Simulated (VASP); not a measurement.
Method: PBE GGA, VASP's PBE PAW potentials (set 64) (plane waves; VASP).

VASP input:

INCAR:
```
ALGO = Normal
EDIFF = 1E-6
ENCUT = 300
GGA = PE
ISIF = 2
ISMEAR = -1
LASPH = .TRUE.
LCHARG = .FALSE.
LMAXMIX = 4
LREAL = .FALSE.
LWAVE = .FALSE.
NELM = 100
PREC = Accurate
SIGMA = 0.1
SYSTEM = TiTe2
```

File POSCAR:
```
TiTe2
1
    3.8242100000     0.0000000000     0.0000000000
   -1.9121050000     3.3118630000     0.0000000000
    0.0000000000     0.0000000000     6.7182500000
Ti Te
1 2
Direct
 -0.0070160000  -0.0051090000   0.0012750000
  0.6645490000   0.3296940000   0.7433930000
  0.3424670000   0.6754150000   0.2553320000
```

**KPOINTS**
```
kpoints
0
Gamma
 9 9 5
0 0 0
```

POTCAR, in this order: Ti_sv Te (PBE.64 set). Program: vasp_std.

At this cut-off the stress carries a Pulay error, which pulls relaxed volumes low.

Q: Predict the energy per atom (σ→0), pressure, largest force.

A: 
The energy per atom (σ→0) is -5.401 eV/atom. The pressure is -1.18 GPa and the largest force comes out as 0.199 eV/Å.

**OSZICAR**
```
...
DAV:  11    -0.162268665108E+02    0.96323E-02   -0.48993E-02  8224   0.155E+00    0.520E-01
DAV:  12    -0.162267111926E+02    0.15532E-03   -0.99266E-04  8144   0.216E-01    0.357E-01
DAV:  13    -0.162263423993E+02    0.36879E-03   -0.15872E-03  9960   0.232E-01    0.114E-01
DAV:  14    -0.162263166931E+02    0.25706E-04   -0.67066E-05  7744   0.583E-02    0.678E-02
DAV:  15    -0.162263033357E+02    0.13357E-04   -0.34850E-05  9400   0.371E-02    0.472E-02
DAV:  16    -0.162262983555E+02    0.49803E-05   -0.22319E-05  8144   0.316E-02    0.565E-03
DAV:  17    -0.162262980838E+02    0.27167E-06   -0.38804E-06  5496   0.959E-03
   1 F= -.16226298E+02 E0= -.16203084E+02  d E =-.464275E-01
```

The structure comes from a computed database's TiTe2 entry; how it stands against other phases isn't given here. The cell was not relaxed at this level, atoms are displaced from their ideal sites.
